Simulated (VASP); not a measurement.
Level of theory: PBE GGA, VASP's PBE PAW potentials (set 64) (plane waves; VASP 6.6.1).

VASP ran on this input.

**POSCAR**
```
KBr(100) slab
1
    4.7413196427     0.0000000000     0.0000000000
    0.0000000000     4.7413196427    -0.0000000000
   -0.0000000000    -0.0000000000    35.3548922819
K Br
6 6
Direct
  0.0000000000   0.5000000000   0.2629310000
  0.5000000000   0.0000000000   0.3577590000
  0.0000000000   0.5000000000   0.4525860000
  0.5000000000   0.0000000000   0.5474140000
  0.0000000000   0.5000000000   0.6422410000
  0.5000000000   0.0000000000   0.7370690000
  0.0000000000   0.5000000000   0.3577590000
  0.5000000000   0.0000000000   0.2629310000
  0.0000000000   0.5000000000   0.5474140000
  0.5000000000   0.0000000000   0.4525860000
  0.0000000000   0.5000000000   0.7370690000
  0.5000000000   0.0000000000   0.6422410000
```

### INCAR
```
ISMEAR=0   # Gaussian
ISIF=2   # forces and stress, cell fixed
NELM=100
SYSTEM=KBr(100) slab
GGA=PE
DIPOL=0.5 0.5 0.5
LWAVE=T
NSW=50   # most ionic steps
EDIFFG=-0.03   # ionic stop
ALGO=Normal   # blocked Davidson
LMAXMIX=4   # l cut-off of mixed one-centre charges
NELMIN=4
ENCUT=400   # plane-wave cut-off (eV)
LASPH=T
IDIPOL=3
LCHARG=F
LDIPOL=T
IBRION=2   # conjugate gradients
PREC=Normal
EDIFF=1E-5
SIGMA=0.05   # width (eV)
LREAL=F   # projection in real space or not
```

KPOINTS:
```
Automatic mesh
0
Gamma
4 4 1
0 0 0
```

POTCAR, in this order: K_sv Br (PBE.64 set). Program: vasp_std.

Output

File OSZICAR:
```
       N       E                     dE             d eps       ncg     rms          rms(c)
DAV:   1     0.755322952112E+03    0.75532E+03   -0.34678E+04   764   0.109E+03
DAV:   2     0.508984868076E+02   -0.70442E+03   -0.68947E+03   938   0.303E+02
DAV:   3    -0.352214104196E+02   -0.86120E+02   -0.85907E+02   880   0.897E+01
DAV:   4    -0.382506913804E+02   -0.30293E+01   -0.30247E+01   864   0.211E+01
DAV:   5    -0.385452015755E+02   -0.29451E+00   -0.29447E+00  1264   0.419E+00    0.710E+00
DAV:   6    -0.372163364092E+02    0.13289E+01   -0.24618E+00   792   0.380E+00    0.503E+00
DAV:   7    -0.370188311862E+02    0.19751E+00   -0.15780E+00   832   0.340E+00    0.241E+00
DAV:   8    -0.370429956516E+02   -0.24164E-01   -0.23578E-01   904   0.177E+00    0.513E-01
DAV:   9    -0.370427692678E+02    0.22638E-03   -0.17502E-02  1015   0.398E-01    0.268E-01
DAV:  10    -0.370420010204E+02    0.76825E-03   -0.60667E-03   792   0.279E-01    0.124E-01
DAV:  11    -0.370404583490E+02    0.15427E-02   -0.51326E-03   808   0.240E-01    0.844E-02
DAV:  12    -0.370417176395E+02   -0.12593E-02   -0.21156E-03   840   0.165E-01    0.555E-02
DAV:  13    -0.370422771791E+02   -0.55954E-03   -0.56802E-04   824   0.926E-02    0.375E-02
DAV:  14    -0.370430642905E+02   -0.78711E-03   -0.18394E-04   824   0.515E-02    0.178E-02
DAV:  15    -0.370436469163E+02   -0.58263E-03   -0.12056E-04   710   0.361E-02    0.114E-02
DAV:  16    -0.370439135488E+02   -0.26663E-03   -0.20962E-05   584   0.166E-02    0.770E-03
DAV:  17    -0.370442215194E+02   -0.30797E-03   -0.16367E-05   527   0.140E-02    0.665E-03
DAV:  18    -0.370442802489E+02   -0.58730E-04   -0.91209E-06   536   0.989E-03    0.280E-03
DAV:  19    -0.370443719524E+02   -0.91703E-04   -0.10905E-05   542   0.893E-03    0.187E-03
DAV:  20    -0.370443957361E+02   -0.23784E-04   -0.20142E-06   496   0.426E-03    0.226E-03
DAV:  21    -0.370444173530E+02   -0.21617E-04   -0.10401E-06   472   0.301E-03    0.966E-04
DAV:  22    -0.370444411990E+02   -0.23846E-04   -0.18100E-06   487   0.340E-03    0.172E-03
DAV:  23    -0.370444463251E+02   -0.51260E-05   -0.34350E-07   488   0.213E-03
   1 F= -.37044446E+02 E0= -.37044446E+02  d E =-.370444E+02
       N       E                     dE             d eps       ncg     rms          rms(c)
DAV:   1    -0.370451422728E+02   -0.70107E-03   -0.10347E-01   758   0.935E-01    0.764E-02
DAV:   2    -0.370453992666E+02   -0.25699E-03   -0.29486E-03   752   0.192E-01    0.334E-02
DAV:   3    -0.370453974702E+02    0.17964E-05   -0.11298E-04   736   0.269E-02    0.235E-02
DAV:   4    -0.370453922585E+02    0.52117E-05   -0.84667E-06   480   0.161E-02
   2 F= -.37045392E+02 E0= -.37045392E+02  d E =-.945933E-03
       N       E                     dE             d eps       ncg     rms          rms(c)
DAV:   1    -0.370452962343E+02    0.10124E-03   -0.92841E-01   696   0.280E+00    0.225E-01
DAV:   2    -0.370475885619E+02   -0.22923E-02   -0.26356E-02   791   0.574E-01    0.102E-01
DAV:   3    -0.370475934526E+02   -0.48907E-05   -0.10476E-03  1000   0.815E-02    0.723E-02
DAV:   4    -0.370475403887E+02    0.53064E-04   -0.67680E-05   752   0.450E-02    0.443E-02
DAV:   5    -0.370475201080E+02    0.20281E-04   -0.72733E-05   664   0.500E-02    0.159E-02
DAV:   6    -0.370475444572E+02   -0.24349E-04   -0.62428E-05   671   0.311E-02    0.875E-03
DAV:   7    -0.370475477591E+02   -0.33019E-05   -0.85847E-06   504   0.984E-03
   3 F= -.37047548E+02 E0= -.37047548E+02  d E =-.310143E-02
       N       E                     dE             d eps       ncg     rms          rms(c)
DAV:   1    -0.370398132096E+02    0.77312E-02   -0.37296E+00   684   0.562E+00    0.459E-01
DAV:   2    -0.370491504093E+02   -0.93372E-02   -0.10654E-01   759   0.115E+00    0.202E-01
DAV:   3    -0.370491945691E+02   -0.44160E-04   -0.41861E-03  1000   0.163E-01    0.142E-01
DAV:   4    -0.370490202803E+02    0.17429E-03   -0.29133E-04   816   0.905E-02    0.879E-02
DAV:   5    -0.370489589510E+02    0.61329E-04   -0.27876E-04   768   0.964E-02    0.319E-02
DAV:   6    -0.370490275970E+02   -0.68646E-04   -0.20158E-04   792   0.581E-02    0.150E-02
DAV:   7    -0.370490390084E+02   -0.11411E-04   -0.29587E-05   616   0.179E-02    0.147E-02
DAV:   8    -0.370490454777E+02   -0.64693E-05   -0.24507E-06   472   0.726E-03
   4 F= -.37049045E+02 E0= -.37049045E+02  d E =-.459915E-02
       N       E                     dE             d eps       ncg     rms          rms(c)
DAV:   1    -0.370490943278E+02   -0.55319E-04   -0.15909E-01   736   0.138E+00    0.922E-02
DAV:   2    -0.370495058481E+02   -0.41152E-03   -0.45291E-03   784   0.289E-01    0.419E-02
DAV:   3    -0.370495286335E+02   -0.22785E-04   -0.23053E-04   957   0.428E-02    0.284E-02
DAV:   4    -0.370495370614E+02   -0.84280E-05   -0.67868E-06   484   0.170E-02
   5 F= -.37049537E+02 E0= -.37049537E+02  d E =-.491584E-03
```

OUTCAR:
```
------------------------ aborting loop because EDIFF is reached ----------------------------------------
  FORCE on cell =-STRESS in cart. coord.  units (eV):
  Direction    XX          YY          ZZ          XY          YZ          ZX
  --------------------------------------------------------------------------------------
  Total       -0.7202381     -0.7202381     -0.1358914      0.0000000      0.0000000     -0.0000000
  in kB       -1.4519066     -1.4519066     -0.2739395      0.0000000      0.0000000     -0.0000000
  external PRESSURE =      -1.0592509 kB  Pullay stress =       0.0000000 kB
  volume of cell :      794.78
      direct lattice vectors                 reciprocal lattice vectors
     4.741319643  0.000000000  0.000000000     0.210911745  0.000000000  0.000000000
     0.000000000  4.741319643  0.000000000     0.000000000  0.210911745  0.000000000
     0.000000000  0.000000000 35.354892282     0.000000000  0.000000000  0.028284629
  FREE ENERGIE OF THE ION-ELECTRON SYSTEM (eV)
  ---------------------------------------------------
  free  energy   TOTEN  =       -37.0495370614 eV

  energy  without entropy=      -37.0495370614  energy(sigma->0) =      -37.04953706

 reached required accuracy - stopping structural energy minimisation
```
(Selected blocks of OUTCAR.)

CONTCAR:
```
KBr(100) slab
   1.00000000000000
     4.7413196426999997    0.0000000000000000    0.0000000000000000
     0.0000000000000000    4.7413196426999997    0.0000000000000000
     0.0000000000000000    0.0000000000000000   35.3548922818999998
  K               Br
     6     6
Direct
     0.0000000000000000    0.5000000000000000    0.2640851992735239
     0.5000000000000000    0.0000000000000000    0.3574748465727092
     0.0000000000000000    0.5000000000000000    0.4525837636542036
     0.5000000000000000    1.0000000000000000    0.5474162363457966
     1.0000000000000000    0.5000000000000000    0.6425251534272908
     0.5000000000000000    0.0000000000000000    0.7359148007264760
     0.0000000000000000    0.5000000000000000    0.3575860843733903
     0.5000000000000000    0.0000000000000000    0.2621083307979116
     0.0000000000000000    0.5000000000000000    0.5474038645788710
     0.5000000000000000    0.0000000000000000    0.4525961354211290
     0.0000000000000000    0.5000000000000000    0.7378916692020884
     0.5000000000000000    0.0000000000000000    0.6424139156266095
```

The cell is a thin slab with vacuum, built from KBr (rock salt): (100) face.
